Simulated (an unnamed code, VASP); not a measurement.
# Ta4P6C3 (3 units of blue phosphorene on TaC(111)) in two plane-wave programs

Wanted: the spread between two codes on one cell, functional and k mesh. The structure shown is the end of the VASP relaxation below.

Main program and level: unnamed code; plane waves, with VASP 6.6.1 beside it; single point at PBE with D3(BJ).

### Step 1. The starting structure

The cell holds 13 atoms: 4 Ta, 3 C and 6 P. Its edges and angles: a = 3.280 Å, b = 3.280 Å, c = 38.706 Å, α = 90.0°, β = 90.0°, γ = 120.0°. Vacuum lies along c.

Coordinates:

```xyz
13
Lattice="3.2800 0.0000 0.0000 -1.6400 2.8406 0.0000 0.0000 0.0000 38.7060" Properties=species:S:1:pos:R:3
Ta    1.6400    0.9469    9.3535
Ta    0.0000    1.8937   11.7160
Ta    0.0000    0.0000   14.2505
Ta    1.6400    0.9469   16.6322
C     0.0000    0.0000   10.4295
C     1.6400    0.9469   12.9829
C     0.0000    1.8937   15.5206
P     1.6400    0.9469   19.1174
P     0.0000    1.8937   20.3564
P     0.0000    0.0000   23.4362
P     1.6400    0.9469   24.6692
P     1.6400    0.9469   28.6888
P     0.0000    1.8937   29.9242
```

### Step 2. VASP: relaxation, PBE with D3(BJ)

This run makes the geometry at which the two programs are then compared.

Lines of VASP's logs that name or quote its potential files are left out.

Input file INCAR:

```
SYSTEM = Ta4P6C3
PREC = Normal
ENCUT = 400
EDIFF = 1E-05
NELM = 120
ISMEAR = -1
SIGMA = 0.1
LREAL = Auto
ALGO = Fast
GGA = PE
IVDW = 12
NBANDS = 44
LORBIT = 11
LWAVE = .FALSE.
LCHARG = .FALSE.
KPAR = 4
IBRION = 2
NSW = 40
ISIF = 2
EDIFFG = -0.03
POTIM = 0.25
MAXMIX = 40
IDIPOL = 3
LDIPOL = .TRUE.
DIPOL = 0.5 0.5 0.471
```

Input file POSCAR:

```
Ta4P6C3
1.0
    3.2800000000      0.0000000000      0.0000000000
   -1.6400000000      2.8405633244      0.0000000000
    0.0000000000      0.0000000000     38.7060426893
Ta C P
4 3 6
Direct
    0.6666666700      0.3333333300      0.2410497767
    0.3333333300      0.6666666700      0.3019358920
    0.0000000000      0.0000000000      0.3671725038
    0.6666666700      0.3333333300      0.4286697994
    0.0000000000      0.0000000000      0.2687302058
    0.6666666700      0.3333333300      0.3345261905
    0.3333333300      0.6666666700      0.3997612979
    0.6666666700      0.3333333300      0.4929537656
    0.3333333300      0.6666666700      0.5249209311
    0.0000000000      0.0000000000      0.6082027468
    0.6666666700      0.3333333300      0.6400671274
    0.6666666700      0.3333333300      0.7426555154
    0.3333333300      0.6666666700      0.7744290184
```

Input file KPOINTS:

```
Automatic mesh
0
Gamma
12 12 1
0 0 0
```

The projector-augmented-wave data sets are Ta, C and P (PBE family, release 64).

On the command line:

```bash
> mpirun -np 4 vasp_std
```

Numbers of over 12 decimals in the logs are rounded to 6 here.

Output:

```text
[banner, memory and clock lines left out]
running    4 mpi-ranks, on    1 nodes
 distrk:  each k-point on    1 cores,    4 groups
 distr:  one band on    1 cores,    1 groups

 POSCAR found type information on POSCAR TaC P
 POSCAR found :  3 types and      13 ions
 LDA part: xc-table for (Slater+PW92), standard interpolation
 POSCAR, INCAR and KPOINTS ok, starting setup
 FFT: planning ... GRIDC
 FFT: planning ... GRID_SOFT
 FFT: planning ... GRID
 WAVECAR not read
 entering main loop
       N       E                     dE             d eps       ncg     rms          rms(c)
DAV:   1     0.270148622631E+03    0.27015E+03   -0.21127E+04  1688   0.930E+02
DAV:   2    -0.851238464122E+02   -0.35527E+03   -0.33939E+03  2260   0.205E+02
DAV:   3    -0.120108180826E+03   -0.34984E+02   -0.33983E+02  2164   0.664E+01
DAV:   4    -0.121897008111E+03   -0.17888E+01   -0.17737E+01  2544   0.151E+01
DAV:   5    -0.121949047708E+03   -0.52040E-01   -0.51945E-01  2408   0.244E+00    0.427E+01
RMM:   6    -0.114671437050E+03    0.72776E+01   -0.58448E+01  1730   0.178E+01    0.191E+01
RMM:   7    -0.363699462698E+03   -0.24903E+03   -0.10149E+02  2313   0.199E+01    0.337E+01
RMM:   8    -0.268165884668E+03    0.95534E+02   -0.17605E+02  2539   0.302E+01    0.310E+01
RMM:   9    -0.172921088606E+03    0.95245E+02   -0.40484E+01  1981   0.125E+01    0.160E+01
RMM:  10    -0.115007153498E+03    0.57914E+02   -0.94346E+00  1738   0.736E+00    0.943E+00
RMM:  11    -0.111980233821E+03    0.30269E+01   -0.86510E+00  1923   0.607E+00    0.600E+00
RMM:  12    -0.109742059021E+03    0.22382E+01   -0.17626E+00  1946   0.346E+00    0.260E+00
RMM:  13    -0.109591835389E+03    0.15022E+00   -0.34661E-01  1877   0.160E+00    0.176E+00
RMM:  14    -0.109579627655E+03    0.12208E-01   -0.20774E-01  1733   0.128E+00    0.967E-01
[...]
RMM:  26    -0.109510291115E+03    0.10946E-03   -0.70207E-05  1367   0.145E-02    0.945E-03
RMM:  27    -0.109510261307E+03    0.29808E-04   -0.15043E-05  1105   0.954E-03    0.829E-03
RMM:  28    -0.109510228594E+03    0.32713E-04   -0.14186E-05  1066   0.761E-03    0.716E-03
RMM:  29    -0.109510195169E+03    0.33426E-04   -0.13498E-05  1032   0.683E-03    0.607E-03
RMM:  30    -0.109510152807E+03    0.42362E-04   -0.23958E-05  1034   0.750E-03    0.475E-03
RMM:  31    -0.109510122398E+03    0.30409E-04   -0.19363E-05  1000   0.714E-03    0.359E-03
RMM:  32    -0.109510106053E+03    0.16345E-04   -0.15619E-05   949   0.661E-03    0.244E-03
RMM:  33    -0.109510099315E+03    0.67379E-05   -0.10317E-05   884   0.591E-03
   1 F= -.11410932E+03 E0= -.11405294E+03  d E =-.114109E+03
[... from here on, the cycles between the ionic steps are left out ...]
   2 F= -.11411009E+03 E0= -.11405364E+03  d E =-.769964E-03
  20 F= -.11411737E+03 E0= -.11406166E+03  d E =-.742525E-03
  21 F= -.11411736E+03 E0= -.11406132E+03  d E =-.727167E-03
  22 F= -.11411750E+03 E0= -.11406162E+03  d E =-.870971E-03
  23 F= -.11411810E+03 E0= -.11406217E+03  d E =-.601018E-03
  24 F= -.11411837E+03 E0= -.11406238E+03  d E =-.866207E-03
  25 F= -.11411895E+03 E0= -.11406302E+03  d E =-.576197E-03
  26 F= -.11412043E+03 E0= -.11406467E+03  d E =-.206078E-02
  27 F= -.11411978E+03 E0= -.11406378E+03  d E =0.650664E-03
  28 F= -.11411985E+03 E0= -.11406373E+03  d E =0.580304E-03
 curvature:  -3.27 expect dE=-0.588E-03 dE for cont linesearch -0.108E-06
 trial: gam= 0.41907 g(F)=  0.180E-03 g(S)=  0.000E+00 ort =-0.552E-05 (trialstep = 0.209E+01)
 search vector abs. value=  0.338E-03
 bond charge predicted
       N       E                     dE             d eps       ncg     rms          rms(c)
DAV:   1    -0.109503980824E+03    0.74029E-03   -0.46767E-02  1672   0.861E-01    0.888E-02
RMM:   2    -0.109504064017E+03   -0.83193E-04   -0.12445E-03  1688   0.127E-01    0.642E-02
RMM:   3    -0.109503902967E+03    0.16105E-03   -0.58306E-04  1726   0.745E-02    0.252E-02
RMM:   4    -0.109504056307E+03   -0.15334E-03   -0.10309E-03  1815   0.571E-02    0.463E-02
RMM:   5    -0.109503984242E+03    0.72065E-04   -0.28854E-04  1522   0.348E-02    0.124E-02
RMM:   6    -0.109504005332E+03   -0.21091E-04   -0.28091E-05  1217   0.158E-02    0.744E-03
RMM:   7    -0.109504020893E+03   -0.15561E-04   -0.12909E-05  1116   0.877E-03    0.447E-03
RMM:   8    -0.109504033118E+03   -0.12225E-04   -0.44621E-06   967   0.621E-03    0.204E-03
RMM:   9    -0.109504034808E+03   -0.16898E-05   -0.26237E-06   896   0.490E-03
  29 F= -.11412012E+03 E0= -.11406389E+03  d E =-.270121E-03
 trial-energy change:   -0.000270  1 .order   -0.000240   -0.000370   -0.000110
 step:   2.9654(harm=  2.9654)  dis= 0.00371  next Energy=  -114.120113 (dE=-0.263E-03)
 reached required accuracy - stopping structural energy minimisation
```

Hardware: 4 MPI ranks of Intel Xeon 6975P-C (Granite Rapids), shared host.

From OUTCAR (step 2):

```text
ion  position               nearest neighbor table
   1  0.667  0.333  0.241-   5 2.18   5 2.18   5 2.18   2 3.02   2 3.02   2 3.02
   2  0.333  0.667  0.302-   6 2.28   6 2.28   6 2.28   5 2.29   5 2.29   5 2.29   1 3.02   1 3.02
                             1 3.02   3 3.16   3 3.16   3 3.16
   3  0.000  0.000  0.367-   7 2.28   7 2.28   7 2.28   6 2.28   6 2.28   6 2.28   4 3.04   4 3.04
                             4 3.04   2 3.16   2 3.16   2 3.16
   4  0.667  0.333  0.429-   7 2.20   7 2.20   7 2.20   8 2.49   3 3.04   3 3.04   3 3.04
   5  0.000  0.000  0.269-   1 2.18   1 2.18   1 2.18   2 2.29   2 2.29   2 2.29
   6  0.667  0.333  0.335-   2 2.28   2 2.28   2 2.28   3 2.28   3 2.28   3 2.28
   7  0.333  0.667  0.400-   4 2.20   4 2.20   4 2.20   3 2.28   3 2.28   3 2.28
   8  0.667  0.333  0.493-   9 2.26   9 2.26   9 2.26   4 2.49
   9  0.333  0.667  0.525-   8 2.26   8 2.26   8 2.26
  10  0.000  0.000  0.608-  11 2.26  11 2.26  11 2.26
  11  0.667  0.333  0.640-  10 2.26  10 2.26  10 2.26
  12  0.667  0.333  0.743-  13 2.26  13 2.26  13 2.26
  13  0.333  0.667  0.774-  12 2.26  12 2.26  12 2.26

  LATTYP: Found a hexagonal cell.
 ALAT       =     3.2800000000
 C/A-ratio  =    11.8006227711

 Subroutine GETGRP returns: Found  6 space group operations
 (whereof  6 operations were pure point group operations)

The static configuration has the point symmetry C_3v.

 Found     19 irreducible k-points:

   k-points           NKPTS =     19   k-points in BZ     NKDIM =     19   number of bands    NBANDS=     44

   dimension x,y,z NGX =    16 NGY =   16 NGZ =  192
   dimension x,y,z NGXF=    32 NGYF=   32 NGZF=  384

   ENCUT  =  400.0 eV  29.40 Ry    5.42 a.u.   5.35  5.35 63.12*2*pi/ulx,y,z

   NELECT =      62.0000    total number of electrons

 k-points in reciprocal lattice and weights: Automatic mesh
   0.00000000  0.00000000  0.00000000       0.007
   0.08333333  0.00000000  0.00000000       0.042
   0.16666667  0.00000000  0.00000000       0.042
   0.25000000  0.00000000  0.00000000       0.042
   0.33333333  0.00000000  0.00000000       0.042
   0.41666667  0.00000000  0.00000000       0.042
   0.50000000  0.00000000  0.00000000       0.021
   0.08333333  0.08333333  0.00000000       0.042
   0.16666667  0.08333333  0.00000000       0.083
[...]
0.33333333  0.25000000  0.00000000       0.083
   0.33333333  0.33333333  0.00000000       0.014

 Edisp (eV)   -4.61513

 dipolmoment           0.000000      0.000000      0.014525 electrons x Angstroem

 average (electrostatic) potential at core
       1 -40.2766       2 -40.6129       3 -40.6683       4 -40.0531       5 -53.3856
       6 -53.0341       7 -53.3535       8 -88.0265       9 -87.7013      10 -87.4735
      11 -87.4548      12 -87.4639      13 -87.4666

 E-fermi :   1.8079

 k-point     1 :       0.0000    0.0000    0.0000
  band No.  band energies     occupation
    ...
     29       1.0032      1.99936
     30       1.0094      1.99932
     31       1.4950      1.91612
     32       1.8639      0.72725
     33       1.8639      0.72713
     34       2.8942      0.00004
     35       2.8942      0.00004
     36       3.1018      0.00000
     37       3.5869      0.00000
     38       3.5869      0.00000
    ...

 k-point     2 :       0.0833    0.0000    0.0000
  band No.  band energies     occupation
    ...
     29       0.9631      1.99957
     30       1.0609      1.99886
     31       1.5811      1.81231
     32       1.9105      0.52774
     33       1.9165      0.50479
     34       2.3673      0.00741
     35       3.0028      0.00001
     36       3.3184      0.00000
     37       3.6673      0.00000
     38       3.6872      0.00000
    ...

 k-point     3 :       0.1667    0.0000    0.0000
  band No.  band energies     occupation
    ...
     28       0.8584      1.99985
     29       1.0999      1.99832
     30       1.3396      1.98166
     31       1.4487      1.94639
     32       1.8668      0.71378
     33       2.1548      0.06038
     34       2.3063      0.01360
     35       3.1455      0.00000
     36       3.1511      0.00000
     37       3.4917      0.00000
    ...

 Edisp (eV)   -4.61608

  Total     -17.48432   -17.48432    -1.36054     0.00000     0.00000     0.00000
  in kB     -77.67875   -77.67875    -6.04456     0.00000     0.00000     0.00000
  external pressure =      -53.80 kB  Pullay stress =        0.00 kB

  energy-cutoff  :      400.00
  volume of cell :      360.63
      direct lattice vectors                 reciprocal lattice vectors
     3.280000000  0.000000000  0.000000000     0.304878049  0.176021424  0.000000000
    -1.640000000  2.840563324  0.000000000     0.000000000  0.352042847  0.000000000
     0.000000000  0.000000000 38.706042689     0.000000000  0.000000000  0.025835759

 POSITION                                       TOTAL-FORCE (eV/Angst)
 -----------------------------------------------------------------------------------
      1.64000      0.94685      9.35355         0.000000      0.000000      0.014882
     -0.00000      1.89371     11.71602         0.000000      0.000000      0.021331
      0.00000      0.00000     14.25045         0.000000      0.000000      0.002433
      1.64000      0.94685     16.63224        -0.000000      0.000000     -0.006753
      0.00000      0.00000     10.42946         0.000000      0.000000      0.017018
      1.64000      0.94685     12.98285        -0.000000      0.000000     -0.008283
     -0.00000      1.89371     15.52056         0.000000     -0.000000     -0.015750
      1.64000      0.94685     19.11737         0.000000      0.000000      0.009326
     -0.00000      1.89371     20.35644        -0.000000      0.000000      0.015409
      0.00000      0.00000     23.43619         0.000000     -0.000000      0.003080
      1.64000      0.94685     24.66925         0.000000      0.000000     -0.007662
      1.64000      0.94685     28.68879        -0.000000      0.000000     -0.027533
     -0.00000      1.89371     29.92423        -0.000000     -0.000000     -0.017498
 -----------------------------------------------------------------------------------
    total drift:                               -0.000040     -0.000066      0.080878

  FREE ENERGIE OF THE ION-ELECTRON SYSTEM (eV)
  ---------------------------------------------------
  free  energy   TOTEN  =      -114.1201197169 eV

  energy  without entropy=     -114.0076554002  energy(sigma->0) =     -114.06388756

 reached required accuracy - stopping structural energy minimisation

 vacuum level on the upper side and lower side of the slab         6.659         6.363

 total charge
# of ion       s       p       d       tot
------------------------------------------
    1        0.592   0.705   3.277   4.573
    2        0.561   0.890   3.424   4.875
    3        0.565   0.898   3.420   4.884
    4        0.586   0.802   3.414   4.801
    5        0.872   1.534   0.000   2.406
    6        0.855   1.545   0.000   2.400
    7        0.868   1.541   0.000   2.409
    8        1.047   1.403   0.000   2.449
    9        1.105   1.353   0.000   2.458
   10        1.098   1.355   0.000   2.452
   11        1.097   1.357   0.000   2.454
   12        1.097   1.356   0.000   2.452
   13        1.096   1.355   0.000   2.451
--------------------------------------------------
tot         11.438  16.093  13.535  41.065

[... 3 further parts left out ...]
```

CONTCAR:

```
Ta4P6C3
   1.00000000000000
     3.2799999999999998    0.0000000000000000    0.0000000000000000
    -1.6399999999999999    2.8405633244000001    0.0000000000000000
     0.0000000000000000    0.0000000000000000   38.7060426892999985
  Ta              C               P
     4     3     6
Direct
     0.6666666699999979    0.3333333300000021    0.2416559514550112
     0.3333333300000021    0.6666666699999979    0.3026923909746612
     0.0000000000000000    0.0000000000000000    0.3681712353258226
     0.6666666699999979    0.3333333300000021    0.4297065570979833
     0.0000000000000000    0.0000000000000000    0.2694529371348323
     0.6666666699999979    0.3333333300000021    0.3354218069312748
     0.3333333300000021    0.6666666699999979    0.4009854156330130
     0.6666666699999979    0.3333333300000021    0.4939117904718715
     0.3333333300000021    0.6666666699999979    0.5259242042161451
     0.0000000000000000    0.0000000000000000    0.6054918630625706
     0.6666666699999979    0.3333333300000021    0.6373487801260335
     0.6666666699999979    0.3333333300000021    0.7411967357465853
     0.3333333300000021    0.6666666699999979    0.7731151026242010
```

The data set Ta keeps the semicore shell frozen, which is cheaper and a little less accurate. The run keeps the 6 symmetry operations of its start, so it cannot find a distortion of lower symmetry.

[end of part 1 of 2]

[Lines on the potential files, build, host, timing and source positions are cut from VASP's logs without a mark.]

[Logs are printed without paths, hosts, clocks, repeated set-up lines and the standing remarks that a program may print on its own settings, such as how far it seeks lower states.]

[Hosts, paths, dates, database ids (printed as entryN), source tags and the programs' standing remarks are cut or masked in the printed files.]
